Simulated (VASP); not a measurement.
A cell of LiH (rock salt) near equilibrium:

```
LiH
1.0
    0.00000     1.99919     1.99919
    1.99919     0.00000     1.99919
    1.99919     1.99919     0.00000
Li H
1 1
Cartesian
  0.00000   0.00000   0.00000
  1.99919   1.99919   1.99919
```

Level of theory: PBE GGA, VASP's PBE PAW potentials (set 64) (plane waves; VASP).

```
run               ΔE (meV/atom)   σxx    σyy   σzz  largest shear component, with its sign (GPa)  gap (eV)
----------------  -------------  ----  -----  ----  --------------------------------------------  --------
as it is                    0.0  0.01   0.01  0.01                                          0.00      2.97
after one change            1.1  0.04  -0.03  0.04                                         -1.47      2.97
```
Stress is in GPa, positive when the cell is compressed; gaps are those on the k-mesh, and 0.00 means metallic.

### Question
Which change was made?
A. shear strain γ_xz = +1.0 %
B. shear strain γ_xz = +3.0 %
C. biaxial strain of +1.5 % in the yz plane
D. uniaxial strain of -4.0 % along z

### Answer
B, shear strain γ_xz = +3.0 %

The compound is LiH in the rock salt structure.
